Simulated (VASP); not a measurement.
Data:

```xyz
2
Lattice="4.6137 0.0000 0.0000 0.0000 4.6137 0.0000 0.0000 0.0000 4.6137" Properties=species:S:1:pos:R:3 pbc="T T T"
Cs     0.0000     0.0000     0.0000
I      2.3068     2.3068     2.3068
```

These are MS2 meta-GGA, VASP's PBE PAW potentials (set 64) (plane waves; VASP 6.6.1) values and carry that method's errors. Numerical set-up: 520 eV cut-off, 7×7×7 Γ-centred mesh, tetrahedra with Blöchl corrections, potentials Cs_sv I, 12 bands. Only four of these bands are empty, so the upper part of the conduction region lacks states, and the fall of its density of states towards 8 eV is an artefact.

Unless said otherwise, spin-orbit coupling is left out, though it shifts the bands of the heavy elements here.

Tabulate the total density of states (states/eV per cell) against energy (eV; zero at the valence-band maximum or, without a gap, the Fermi level).

```
E (eV) | DOS (states/eV)
    -9.98 |  0.00
    -9.74 |  0.00
    -9.50 |  0.00
    -9.26 |  0.00
    -9.02 |  0.00
    -8.90 |  0.00
    -8.66 |  0.00
    -8.42 |  0.00
    -8.18 |  0.00
    -7.94 |  0.00
    -7.70 |  0.00
    -7.46 | ############################## 16.7
    -7.22 | ####################### 12.7
    -6.98 |  0.00
    -6.74 |  0.00
    -6.62 |  0.00
    -6.38 |  0.00
    -6.14 |  0.00
    -5.90 |  0.00
    -5.66 |  0.00
    -5.42 |  0.00
    -5.18 |  0.00
    -4.94 |  0.00
    -4.70 |  0.00
    -4.46 |  0.00
    -4.34 |  0.00
    -4.10 |  0.00
    -3.86 |  0.00
    -3.62 |  0.00
    -3.38 |  0.00
    -3.14 |  0.00
    -2.90 |  0.00
    -2.66 |  0.00
    -2.42 |  0.00
    -2.18 |  0.00
    -2.06 |  0.00
    -1.82 |  0.00
    -1.58 |  0.00
    -1.34 | # 0.42
    -1.10 | ######## 4.56
    -0.86 | ######### 5.17
    -0.62 | ####### 4.05
    -0.38 | ######### 4.86
    -0.14 | ########## 5.41
     0.10 |  0.00
     0.22 |  0.00
     0.46 |  0.00
     0.70 |  0.00
     0.94 |  0.00
     1.18 |  0.00
     1.42 |  0.00
     1.66 |  0.00
     1.90 |  0.00
     2.14 |  0.00
     2.38 |  0.00
     2.50 |  0.00
     2.74 |  0.00
     2.98 |  0.00
     3.22 |  0.00
     3.46 |  0.00
     3.70 |  0.00
     3.94 |  0.00
     4.18 |  0.00
     4.42 |  0.00
     4.66 |  0.03
     4.78 |  0.15
     5.02 | # 0.76
     5.26 | ### 1.65
     5.50 | ###### 3.13
     5.74 | ##### 2.84
     5.98 | ##### 2.94
     6.22 | ###### 3.45
     6.46 | ##### 2.59
     6.70 | ########## 5.43
     6.94 | ##### 2.85
     7.06 | ## 1.38
     7.30 | ##### 2.82
     7.54 | ##### 2.90
     7.78 | ## 1.17
     8.02 | # 0.45
```
Within 2 eV below the valence-band maximum the largest weight inside VASP's projection spheres is I p.

The compound is CsI in the CsCl type structure. It was relaxed first.
